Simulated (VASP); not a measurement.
# ScZn (Pm-3m) in VASP: single point with PBEsol

Aim: the single point of ScZn with PBEsol.

Program: VASP 6.6.1. These are calculated values, not measurements. Logs are shortened: lines on timing, memory, paths and dates and some standing lists are left out, and cuts for length are marked.

**1. The cell of the first run**

Symmetry: Pm-3m, No. 221, cubic system. The conventional cell has a = 3.381 Å, b = 3.381 Å, c = 3.381 Å, α = 90.00°, β = 90.00°, γ = 90.00°. Sc (site symmetry m-3m) has 8 Zn at 2.93 Å and 6 Sc at 3.38 Å within 3.9 Å. Within 3.9 Å of Zn (site symmetry m-3m) lie 8 Sc at 2.93 Å and 6 Zn at 3.38 Å.

**2. Single point, PBEsol**

The input, INCAR:

```
SYSTEM = ScZn
PREC     = Accurate       ! precision mode
ENCUT    = 520            ! plane-wave cutoff, eV
EDIFF    = 1E-7           ! SCF threshold, eV
ISMEAR   = 0              ! smearing method
SIGMA    = 0.05           ! smearing width, eV
LREAL    = .FALSE.        ! projectors in reciprocal space
LASPH    = .TRUE.         ! aspherical terms in the spheres
NELM     = 100            ! most SCF steps
ALGO     = Normal         ! electronic algorithm
ISIF     = 2              ! what is computed and relaxed
LWAVE    = .FALSE.        ! write WAVECAR
LCHARG   = .FALSE.        ! write CHGCAR
GGA      = PS             ! functional
NBANDS   = 18             ! bands
```

The input, KPOINTS:

```
Automatic mesh
0
G
  10 10 10
  0 0 0
```

The input, POSCAR:

```
ScZn
1.0
    3.3811412444      0.0000000000      0.0000000000
    0.0000000000      3.3811412444      0.0000000000
    0.0000000000      0.0000000000      3.3811412444
Sc Zn
1 1
Direct
    0.0000000000      0.0000000000      0.0000000000
    0.5000000000      0.5000000000      0.5000000000
```

Potentials or basis: VASP PAW PBE potentials, release 64 (Sc_sv, Zn).

Started as:

```
cat potpaw_PBE.64/Sc_sv/POTCAR potpaw_PBE.64/Zn/POTCAR > POTCAR
mpirun -np 1 vasp_std > vasp.out
```

OUTCAR:

```text
SYSTEM = ScZn
   PREC = Accurate
   ENCUT = 520
   EDIFF = 1E-7
   ISMEAR = 0
   LREAL = .FALSE.
   LASPH = .TRUE.
   NELM = 100
   ISIF = 2
   GGA = PS

 ion  position               nearest neighbor table
   1  0.000  0.000  0.000-   2 2.93   2 2.93   2 2.93   2 2.93   2 2.93   2 2.93   2 2.93   2 2.93

   2  0.500  0.500  0.500-   1 2.93   1 2.93   1 2.93   1 2.93   1 2.93   1 2.93   1 2.93   1 2.93

  LATTYP: Found a simple cubic cell.
 ALAT       =     3.3811412444

  Lattice vectors:

 A1 = (   3.3811412444,   0.0000000000,   0.0000000000)
 A2 = (   0.0000000000,   3.3811412444,   0.0000000000)
 A3 = (   0.0000000000,   0.0000000000,   3.3811412444)

Analysis of symmetry for initial positions (statically):
=====================================================================
 Subroutine PRICEL returns:
 Original cell was already a primitive cell.

 Routine SETGRP: Setting up the symmetry group for a
 simple cubic supercell.

 Subroutine GETGRP returns: Found 48 space group operations
 (whereof 48 operations were pure point group operations)
 out of a pool of 48 trial point group operations.

The static configuration has the point symmetry O_h .

Analysis of symmetry for dynamics (positions and initial velocities):
=====================================================================
 Subroutine PRICEL returns:
 Original cell was already a primitive cell.

 Routine SETGRP: Setting up the symmetry group for a
 simple cubic supercell.

 Subroutine GETGRP returns: Found 48 space group operations
 (whereof 48 operations were pure point group operations)
 out of a pool of 48 trial point group operations.

The dynamic configuration has the point symmetry O_h .

 Subroutine INISYM returns: Found 48 space group operations
 (whereof 48 operations are pure point group operations),
 and found     1 'primitive' translations

----------------------------------------------------------------------------------------

                                     Primitive cell

  volume of cell :      38.6536

  direct lattice vectors                    reciprocal lattice vectors
     3.381141244  0.000000000  0.000000000     0.295758127  0.000000000  0.000000000
     0.000000000  3.381141244  0.000000000     0.000000000  0.295758127  0.000000000
     0.000000000  0.000000000  3.381141244     0.000000000  0.000000000  0.295758127

  length of vectors
     3.381141244  3.381141244  3.381141244     0.295758127  0.295758127  0.295758127

  position of ions in fractional coordinates (direct lattice)
[... 73 lines left out ...]
   ISPIN  =      1    spin polarized calculation?
   LNONCOLLINEAR =      F non collinear calculations
   LSORBIT =      F    spin-orbit coupling
   LASPH  =      T    aspherical Exc in radial PAW
   ENCUT  =  520.0 eV  38.22 Ry    6.18 a.u.   6.29  6.29  6.29*2*pi/ulx,y,z
   NELM   =    100;   NELMIN=  2; NELMDL= -5     # of ELM steps
   EDIFF  = 0.1E-06   stopping-criterion for ELM
   LREAL  =      F    real-space projection
   EDIFFG = 0.1E-05   stopping-criterion for IOM
   NSW    =      0    number of steps for IOM
   IBRION =     -1    ionic relax: 0-MD 1-quasi-New 2-CG
   NFREE  =      0    steps in history (QN), initial steepest desc. (CG)
   ISIF   =      2    stress and relaxation
   ISYM   =      2    0-nonsym 1-usesym 2-fastsym
   POTIM  = 0.5000    time-step for ionic-motion
   TEBEG  =    0.0;   TEEND  =   0.0 temperature during run
   PSTRESS=    0.0 pullay stress
   NELECT =      23.0000    total number of electrons
   NUPDOWN=      -1.0000    fix difference up-down
   EMIN   =  10.00;   EMAX   =-10.00  energy-range for DOS
   EFERMI =   0.00;   METHOD = LEGACY
   ISMEAR =     0;   SIGMA  =   0.05  broadening in eV -4-tet -1-fermi 0-gaus
   EFERMI_NEDOS =   21; number of points for ismear=-14 and -15
   IALGO  =     38    algorithm
   IMIX   =      4    mixing-type and parameters
     AMIX     =   0.40;   BMIX     =  1.00
     AMIX_MAG =   1.60;   BMIX_MAG =  1.00
  volume/ion in A,a.u.               =      19.33       130.42
  Fermi-wavevector in a.u.,A,eV,Ry     =   1.376958  2.602074 25.796840  1.896014
  Thomas-Fermi vector in A             =   2.502155
   LORBIT       =      0    0 simple, 1 ext, 2 COOP (PROOUT), +10 PAW based schemes
   GGA     = PS    functional components
   LHFCALC =     F    Hartree Fock is set to
   AEXX    =    0.0000 exact exchange contribution
   IVDW    =     0    specifies the selected vdW correction
   LEPSILON=     F    determine dielectric tensor
   LRPA    =     F    only Hartree local field effects (RPA)
 non-spin polarized calculation
 Gauss-broadening in eV      SIGMA  =   0.05
  energy-cutoff  :      520.00
  volume of cell :       38.65
 maximum number of plane-waves:      1064
 NGX is ok and might be reduce to    28
   NGX = 13   NGY = 13   NGZ = 13

 number of electron      22.9999990 magnetization

 Free energy of the ion-electron system (eV)
  ---------------------------------------------------
  ext. energy  EPLUGINS =         0.00000000
  ---------------------------------------------------
  free energy    TOTEN  =        -8.91971106 eV

  energy without entropy =       -8.91760079  energy(sigma->0) =       -8.91865592

 E-fermi :   3.3659     XC(G=0): -10.8017

 val. band max:        3.3601825476   @ k =   0.5000   0.3000   0.1000
 cond. band min:       3.3781881051   @ k =   0.1000   0.0000   0.0000
 fundamental gap:      0.0180055575
 Fermi energy:         3.3658921759

 k-point     1 :       0.0000    0.0000    0.0000
  band No.  band energies     occupation
      1     -46.1993      2.00000
      2     -24.8352      2.00000
      3     -24.8352      2.00000
      4     -24.8352      2.00000
      5      -4.1436      2.00000
      6      -3.7137      2.00000
[... 481 lines left out ...]
      5      -3.6322      2.00000
      6      -3.5826      2.00000
[... 10 lines left out ...]
     17      10.0753      0.00000
     18      10.4886      0.00000

 [... further k-points ...]
[... 5 lines left out ...]
  --------------------------------------------------------------------------------------
  -------------------------------------------------------------------------------------
  Total       -1.1968111     -1.1968111     -1.1968111     -0.0000000     -0.0000000      0.0000000
  in kB      -49.6073745    -49.6073745    -49.6073745     -0.0000000     -0.0000000      0.0000000
  external PRESSURE =     -49.6073745 kB  Pullay stress =       0.0000000 kB

 VOLUME and BASIS-vectors are now :
 -----------------------------------------------------------------------------
  energy-cutoff  :      520.00
  volume of cell :       38.65
      direct lattice vectors                 reciprocal lattice vectors
     3.381141244  0.000000000  0.000000000     0.295758127  0.000000000  0.000000000
     0.000000000  3.381141244  0.000000000     0.000000000  0.295758127  0.000000000
     0.000000000  0.000000000  3.381141244     0.000000000  0.000000000  0.295758127

 POSITION                                       TOTAL-FORCE (eV/Angst)
 -----------------------------------------------------------------------------------
      0.00000      0.00000      0.00000         0.000000      0.000000      0.000000
      1.69057      1.69057      1.69057         0.000000      0.000000      0.000000
 -----------------------------------------------------------------------------------
    total drift:                                0.000000      0.000000      0.000000

  FREE ENERGIE OF THE ION-ELECTRON SYSTEM (eV)
  ---------------------------------------------------
  free  energy   TOTEN  =        -8.9197110587 eV

  energy  without entropy=       -8.9176007851  energy(sigma->0) =       -8.91865592
```

Run time: 54 s. Hardware: 1 thread of AMD EPYC 7R43 (Zen 3), shared host; peak memory 0.15 GiB.

What came out:

```yaml
Free_energy: -8.9197 eV
Pressure: -5.0 GPa
Band_gap_on_the_k_mesh: zero (an odd number of electrons rules out a gap without spin polarisation)
```

Levels at points of the mesh, in eV from the Fermi level:
| k point | band 9 | band 10 | band 11 | band 12 | band 13 | band 14 | band 15 | band 16 |
| --- | --- | --- | --- | --- | --- | --- | --- | --- |
| (0.00, 0.00, 0.00) | -6.81 | -6.81 | 0.07 | 0.07 | 2.79 | 2.79 | 2.79 | 5.27 |
| (0.50, 0.00, 0.00) | -6.78 | -4.39 | -3.56 | 0.35 | 1.17 | 1.17 | 2.82 | 3.73 |
| (0.50, 0.50, 0.00) | -6.65 | -3.51 | -0.61 | -0.61 | 0.19 | 2.02 | 2.02 | 3.48 |
| (0.50, 0.50, 0.50) | -6.64 | -1.61 | -1.61 | -1.61 | 0.65 | 3.54 | 3.54 | 4.80 |

Caveat: the cell stands under tension; the PAW data sets were made with another functional, which shifts forces and pressure a little.
